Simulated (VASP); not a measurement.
These are PBEsol GGA, VASP's PBE PAW potentials (set 64) (plane waves; VASP 6.6.1) values and carry that method's errors.

A VASP calculation is set up with these files.

File KPOINTS:
```
Regular mesh
0
gamma
 6 6 6
0 0 0
```

INCAR:
```
# general
SYSTEM   =  MnZn3
PREC     =  Accurate
ENCUT    =  300
LREAL    =  F
LASPH    =  T

# electronic loop
EDIFF    =  1E-6
NELM     =  100
ALGO     =  Normal
LMAXMIX  =  4

# smearing
ISMEAR   =  -1
SIGMA    =  0.1

# functional
GGA      =  PS

# spin
ISPIN    =  2

# ions
ISIF     =  2

# output
LWAVE    =  F
LCHARG   =  F
LORBIT   =  11
```

POSCAR:
```
MnZn3
1
    3.7262270000     0.0000000000     0.0000000000
    0.0000000000     3.7262270000     0.0000000000
    0.0000000000     0.0000000000     3.7262270000
Mn Zn
1 3
Direct
  0.0203340000   0.0032740000  -0.0031550000
 -0.0071190000   0.5094500000   0.4945660000
  0.4926830000  -0.0083300000   0.4878580000
  0.4941020000   0.4956060000   0.0207310000
```

POTCAR, in this order: Mn_pv Zn (PBE.64 set). Program: vasp_std. The INCAR's line for the spin-polarised start is left out here.

At this cut-off the stress carries a Pulay error, which pulls relaxed volumes low. The run has a spin-polarised start. Other spin orders were not tried in this run.

Question: Estimate the energy per atom (σ→0), cell moment, pressure, largest force, band gap (on the k-mesh).

Answer: 
```yaml
energy per atom (σ→0): -3.605 eV/atom
cell_moment: 2.34 μB
band gap (on the k-mesh): none (metal, semimetal or under 0.01 eV)
pressure: 1.34 GPa
largest_force: 0.817 eV/Å
```

File OSZICAR:
```
...
DAV:   9    -0.144483367127E+02    0.13963E-01   -0.54685E-02 15322   0.204E+00    0.975E-01
DAV:  10    -0.144543565046E+02   -0.60198E-02   -0.72071E-03 14588   0.847E-01    0.405E-01
DAV:  11    -0.144551153061E+02   -0.75880E-03   -0.73104E-04 15169   0.259E-01    0.244E-01
DAV:  12    -0.144551899204E+02   -0.74614E-04   -0.88294E-04 14823   0.254E-01    0.761E-02
DAV:  13    -0.144552209859E+02   -0.31066E-04   -0.14159E-04 14735   0.157E-01    0.324E-02
DAV:  14    -0.144552239779E+02   -0.29920E-05   -0.13485E-05 14722   0.606E-02    0.138E-02
DAV:  15    -0.144552237634E+02    0.21449E-06   -0.16009E-06  9965   0.245E-02
   1 F= -.14455224E+02 E0= -.14418254E+02  d E =-.739402E-01  mag=     2.3446
```

The structure comes from a computed database's MnZn3 entry (Pm-3m); how it stands against other phases isn't given here. The cell was not relaxed at this level, atoms are displaced from their ideal sites.
